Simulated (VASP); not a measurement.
These are PBE GGA, VASP's PBE PAW potentials (set 64) (plane waves; VASP 6.6.1) values and carry that method's errors.

VASP ran on this input.

POSCAR:
```
Ag(111) slab
24.7889580
  0.1183069660   0.0000000000   0.0000000000
 -0.0591534626   0.1024568179   0.0000000000
  0.0000000000   0.0000000000   1.0000000079
Ag
4
Cartesian
  0.0000000000   0.0000000000   0.3554922588
  0.0591535490   0.0341522385   0.4516209598
 -0.0000000455   0.0683045794   0.5483790481
  0.0000000000   0.0000000000   0.6445077491
```

### KPOINTS
```
K-points
0
Gamma
  11 11 1
```

**INCAR**
```
! general
SYSTEM  = Ag(111) slab
PREC    = Normal
ENCUT   = 400
LREAL   = .FALSE.
LASPH   = .TRUE.

! electronic loop
EDIFF   = 1E-6
NELM    = 100
NELMIN  = 4
ALGO    = Normal
LMAXMIX = 4

! smearing
ISMEAR  = 1
SIGMA   = 0.1

! functional
GGA     = PE

! output
LWAVE   = .FALSE.
LCHARG  = .FALSE.
LORBIT  = 11
LVHAR   = .TRUE.

! other
LDIPOL  = .TRUE.
IDIPOL  = 3
DIPOL   = 0.5 0.5 0.5
```

POTCAR, in this order: Ag (PBE.64 set). Program: vasp_std. Read from the step before: WAVECAR.

Output

File OSZICAR:
```
       N       E                     dE             d eps       ncg     rms          rms(c)
DAV:   1    -0.102104915978E+02   -0.10210E+02   -0.14931E-05   858   0.204E-02    0.500E-03
DAV:   2    -0.102104900319E+02    0.15659E-05   -0.47691E-06   646   0.137E-02    0.238E-03
DAV:   3    -0.102104899620E+02    0.69881E-07   -0.68199E-07   484   0.758E-03    0.675E-04
DAV:   4    -0.102104899590E+02    0.29795E-08   -0.56249E-08   448   0.261E-03
   1 F= -.10210490E+02 E0= -.10210308E+02  d E =-.546525E-03
```

### OUTCAR
```
------------------------ aborting loop because EDIFF is reached ----------------------------------------
  FORCE on cell =-STRESS in cart. coord.  units (eV):
  Direction    XX          YY          ZZ          XY          YZ          ZX
  --------------------------------------------------------------------------------------
  Total       -1.1057278     -1.1057273     -0.3751572     -0.0000002      0.0000000     -0.0000000
  in kB       -9.5947310     -9.5947272     -3.2553516     -0.0000019      0.0000000     -0.0000000
  external PRESSURE =      -7.4816032 kB  Pullay stress =       0.0000000 kB
  volume of cell :      184.64
      direct lattice vectors                 reciprocal lattice vectors
     2.932706412  0.000000000  0.000000000     0.340981967  0.196866001  0.000000000
    -1.466352699  2.539797756  0.000000000     0.000000000  0.393732138  0.000000000
     0.000000000  0.000000000 24.788958196     0.000000000  0.000000000  0.040340542
 POSITION                                       TOTAL-FORCE (eV/Angst)
 -----------------------------------------------------------------------------------
      0.00000      0.00000      8.81228         0.000000     -0.000000      0.016398
      1.46635      0.84660     11.19521        -0.000000      0.000000      0.029060
     -0.00000      1.69320     13.59375         0.000000     -0.000000     -0.029060
      0.00000      0.00000     15.97668         0.000000      0.000000     -0.016398
 -----------------------------------------------------------------------------------
    total drift:                               -0.000000      0.000000      0.000000
  FREE ENERGIE OF THE ION-ELECTRON SYSTEM (eV)
  ---------------------------------------------------
  free  energy   TOTEN  =       -10.2104899590 eV

  energy  without entropy=      -10.2099434336  energy(sigma->0) =      -10.21030778

 total charge

# of ion       s       p       d       tot
------------------------------------------
    1        0.419   0.204   9.177   9.800
    2        0.401   0.267   9.165   9.834
    3        0.401   0.267   9.165   9.834
    4        0.419   0.204   9.177   9.800
--------------------------------------------------
tot          1.640   0.943  36.684  39.267
```
(Selected blocks of OUTCAR.)

The cell is a thin slab with vacuum, built from Ag (fcc): (111) face.
